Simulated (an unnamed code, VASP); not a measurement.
# TiS2: VASP beside the unnamed code, part 2 of 2

Wanted: the spread between two codes on one cell, functional and k mesh. Of the first pair: The structure shown is the start of the unnamed-code relaxation below; VASP solves that cell, so the two are compared at the walk's first step.

VASP 6.6.1 and the unnamed code.

So far: Starting point; the unnamed code: relaxation, PBE; VASP: single point, PBE, start cell, pair 1.

## Step 3: VASP: single point, PBE, start cell, pair 1 (continued)

Level of this step: PBE, no spin polarisation; plane waves and PAW (Ti_sv, S) (VASP).

Numbers of over 12 decimals in the logs are rounded to 6 here.

OUTCAR, selected parts (step 3):

```text
ion  position               nearest neighbor table
   1  0.000  0.000  0.313-   2 2.37   3 2.37   2 2.37   3 2.37   2 2.37   3 2.37
   2  0.333  0.667  0.365-   1 2.37   1 2.37   1 2.37
   3  0.333  0.667  0.261-   1 2.37   1 2.37   1 2.37

  LATTYP: Found a hexagonal cell.
 ALAT       =     3.1047000000
 C/A-ratio  =     9.6633285019

 Subroutine GETGRP returns: Found 12 space group operations
 (whereof  6 operations were pure point group operations)

The static configuration has the point symmetry C_3v.
 The point group associated with its full space group is D_3h.

 Found     12 irreducible k-points:

   k-points           NKPTS =     12   k-points in BZ     NKDIM =     12   number of bands    NBANDS=     18

   dimension x,y,z NGX =    20 NGY =   20 NGZ =  196
   dimension x,y,z NGXF=    40 NGYF=   40 NGZF=  392

   ENCUT  =  400.0 eV  29.40 Ry    5.42 a.u.   5.06  5.06 48.93*2*pi/ulx,y,z

   NELECT =      24.0000    total number of electrons

 k-points in reciprocal lattice and weights: Automatic mesh
   0.00000000  0.00000000  0.00000000       0.012
   0.11111111 -0.00000000  0.00000000       0.074
   0.22222222 -0.00000000  0.00000000       0.074
   0.33333333 -0.00000000  0.00000000       0.074
   0.44444444 -0.00000000  0.00000000       0.074
   0.11111111  0.11111111  0.00000000       0.074
   0.22222222  0.11111111  0.00000000       0.148
   0.33333333  0.11111111  0.00000000       0.148
   0.44444444  0.11111111  0.00000000       0.074
   0.22222222  0.22222222  0.00000000       0.074
   0.33333333  0.22222222  0.00000000       0.148
   0.33333333  0.33333333  0.00000000       0.025

 dipolmoment           0.000000      0.000000      0.000006 electrons x Angstroem

 average (electrostatic) potential at core
       1 -84.1657       2 -94.3305       3 -94.3305

 E-fermi :  -3.5276

 k-point     1 :       0.0000    0.0000    0.0000
  band No.  band energies     occupation
    ...
      8      -5.1258      2.00000
      9      -4.6667      2.00000
     10      -4.6667      2.00000
     11      -3.6657      1.99800
     12      -3.6657      1.99800
     13      -2.4698      0.00000
     14      -0.0682      0.00000
     15      -0.0682      0.00000
     16       0.0857      0.00000
     17       0.0857      0.00000
    ...

 k-point     2 :       0.1111   -0.0000    0.0000
  band No.  band energies     occupation
    ...
      8      -5.3036      2.00000
      9      -5.1917      2.00000
     10      -4.5525      2.00000
     11      -3.9580      2.00000
     12      -3.9231      2.00000
     13      -2.5210      0.00000
     14      -0.3535      0.00000
     15      -0.2576      0.00000
     16      -0.1061      0.00000
     17       0.1746      0.00000
    ...

 k-point     3 :       0.2222   -0.0000    0.0000
  band No.  band energies     occupation
    ...
      8      -6.3624      2.00000
      9      -5.9732      2.00000
     10      -4.5463      2.00000
     11      -4.4839      2.00000
     12      -4.2794      2.00000
     13      -2.8786      0.00000
     14      -0.7251      0.00000
     15      -0.4477      0.00000
     16      -0.1538      0.00000
     17       0.6021      0.00000
    ...

  Total        6.0833009      6.0833006      0.8849144     -0.0000000     -0.0000000      0.0000000
  in kB       38.9164839     38.9164819      5.6610310     -0.0000000     -0.0000000      0.0000000
  external PRESSURE =      27.8313323 kB  Pullay stress =       0.0000000 kB

  energy-cutoff  :      400.00
  volume of cell :      250.45
      direct lattice vectors                 reciprocal lattice vectors
     3.104700000  0.000000000  0.000000000     0.322092312  0.185960088  0.000000000
    -1.552350000  2.688749000  0.000000000     0.000000000  0.371920176  0.000000000
     0.000000000  0.000000000 30.001736000     0.000000000  0.000000000  0.033331405

 POSITION                                       TOTAL-FORCE (eV/Angst)
 -----------------------------------------------------------------------------------
      0.00000      0.00000      9.39542        -0.000000      0.000000      0.000000
     -0.00000      1.79250     10.94585        -0.000000     -0.000000      0.321397
     -0.00000      1.79250      7.84498         0.000000     -0.000000     -0.321397
 -----------------------------------------------------------------------------------
    total drift:                               -0.000000      0.000330      0.000380

  FREE ENERGIE OF THE ION-ELECTRON SYSTEM (eV)
  ---------------------------------------------------
  free  energy   TOTEN  =       -19.0885782972 eV

  energy  without entropy=      -19.0885612090  energy(sigma->0) =      -19.08856975

 vacuum level on the upper side and lower side of the slab         2.520         2.520

 total charge
# of ion       s       p       d       tot
------------------------------------------
    1        2.202   6.224   1.982  10.409
    2        1.365   2.384   0.000   3.749
    3        1.365   2.384   0.000   3.749
--------------------------------------------------
tot          4.932  10.993   1.982  17.907

[... 3 further parts left out ...]
```

This run has no spin polarisation, so a moment on Ti, if there is one, isn't seen.

## Step 4: Side by side

Known differences besides the potentials themselves: the unnamed code cuts the interaction across the vacuum, VASP repeats the sheet with a dipole correction (LDIPOL); the cutoff is 420 eV in the unnamed code and 400 eV in VASP. Total energies have different zeros and are not compared.

Forces (eV/Å; atoms numbered as in POSCAR):

```csv
atom,"unnamed code x, y, z","VASP x, y, z"
Ti1,"0.000, 0.000, 0.000","0.000, 0.000, 0.000"
S2,"0.000, 0.000, 0.313","0.000, 0.000, 0.321"
S3,"0.000, 0.000, -0.313","0.000, 0.000, -0.321"
```

The forces differ by 3.8 meV/Å r.m.s., which is 2.5 % of the r.m.s. force of 0.152 eV/Å (both taken over all components). Where the cell holds vacuum, a pressure given here is an average over it and none of the material.

## Step 5: unnamed code: relaxation, PBE

This run makes the geometry at which the two programs are then compared.

The structure compared here is the end of the unnamed-code relaxation.

This is the run of step 2 again, met here at its other cell.

## Step 6: VASP: single point, PBE, relaxed cell, pair 2

The same cell, functional, mesh and smearing now go to VASP, with its own data sets.

INCAR reads:

```
SYSTEM = TiS2
PREC = Accurate
ENCUT = 400
EDIFF = 1E-06
NELM = 120
ISMEAR = -1
SIGMA = 0.02
LREAL = .FALSE.
ALGO = Normal
GGA = PE
NBANDS = 18
LASPH = .TRUE.
LORBIT = 11
LWAVE = .FALSE.
LCHARG = .FALSE.
ISIF = 2
LDIPOL = .TRUE.
IDIPOL = 3
DIPOL = 0.5 0.5 0.313
LVHAR = .TRUE.
GGA_COMPAT = .FALSE.
EFERMI = MIDGAP
NELMDL = -8
```

POSCAR reads:

```
TiS2
1.0
    3.3420565904      0.0000000000      0.0000000000
   -1.6710282952      2.8943059082      0.0000000000
    0.0000000000      0.0000000000     30.0017364958
Ti S
1 2
Direct
    0.0000000000      0.0000000000      0.3131624804
    0.3333333333      0.6666666667      0.3634279110
    0.3333333333      0.6666666667      0.2628970498
```

KPOINTS reads:

```
Automatic mesh
0
Gamma
9 9 1
0 0 0
```

The projector-augmented-wave data sets are Ti_sv and S (PBE family, release 64).

On the command line:

```sh
$ mpirun -np 1 vasp_std
```

What it wrote:

```text
[... set-up lines as in an earlier step ...]
 entering main loop
       N       E                     dE             d eps       ncg     rms          rms(c)
DAV:   1     0.160411330056E+03    0.16041E+03   -0.97089E+03   536   0.827E+02
DAV:   2     0.881984113795E+00   -0.15953E+03   -0.15613E+03   622   0.236E+02
DAV:   3    -0.222198482008E+02   -0.23102E+02   -0.23031E+02   714   0.812E+01
DAV:   4    -0.232012233903E+02   -0.98138E+00   -0.97917E+00   588   0.162E+01
[...]
DAV:  26    -0.195197813234E+02   -0.22860E-05   -0.49048E-08   286   0.960E-04    0.282E-04
DAV:  27    -0.195197833171E+02   -0.19938E-05   -0.68947E-08   316   0.811E-04    0.234E-04
DAV:  28    -0.195197840958E+02   -0.77862E-06   -0.14804E-08   272   0.435E-04
   1 F= -.19519784E+02 E0= -.19519784E+02  d E =-.793202E-09
```

From OUTCAR (step 6):

```text
  Total       -0.0381358     -0.0381358     -0.0730185      0.0000000      0.0000000      0.0000000
  in kB       -0.2105419     -0.2105419     -0.4031242      0.0000000      0.0000000      0.0000000
  external PRESSURE =      -0.2747360 kB  Pullay stress =       0.0000000 kB

 POSITION                                       TOTAL-FORCE (eV/Angst)
 -----------------------------------------------------------------------------------
      0.00000      0.00000      9.39542         0.000000      0.000000     -0.000000
     -0.00000      1.92954     10.90347        -0.000000     -0.000000      0.007364
     -0.00000      1.92954      7.88737        -0.000000     -0.000000     -0.007364
 -----------------------------------------------------------------------------------
    total drift:                                0.000001      0.000000      0.000083

  FREE ENERGIE OF THE ION-ELECTRON SYSTEM (eV)
  ---------------------------------------------------
  free  energy   TOTEN  =       -19.5197840958 eV

  energy  without entropy=      -19.5197840950  energy(sigma->0) =      -19.51978410

[... 1 part as in an earlier step ...]

[... 2 further parts left out ...]
[key lines of the parts left out:]
E-fermi :  -4.1234
```

## Step 7: Comparison

The two programs side by side:

```csv
quantity,unnamed code,VASP,difference
gap on the k mesh (eV),0.752,0.757,-0.005
```

The largest component of a force difference here is 8 meV/Å. A gap on the mesh is an upper bound, since the band edges may lie between its points. Where the cell holds vacuum, a pressure given here is an average over it and none of the material.

## Step 8: Summary of results

| Item | Value |
| --- | --- |
| r.m.s. force difference (single point, PBE, start cell, pair 1) | 3.8 meV/Å |
| difference in gap on the k mesh (single point, PBE, relaxed cell, pair 2) | -0.0048 eV |

In words: The r.m.s. force difference is 3.8 meV/Å (single point, PBE, start cell, pair 1), within the 12 meV/Å picked in this series as the mark of a large difference. How closely two codes agree says nothing of how well the functional describes the real material.

[Lines on the potential files, build, host, timing and source positions are cut from VASP's logs without a mark.]

[Logs are printed without paths, hosts, clocks, repeated set-up lines and the standing remarks that a program may print on its own settings, such as how far it seeks lower states.]

[Hosts, paths, dates, database ids (printed as entryN), source tags and the programs' standing remarks are cut or masked in the printed files.]

[VASP runs that did not converge can be left out without a line of their own.]
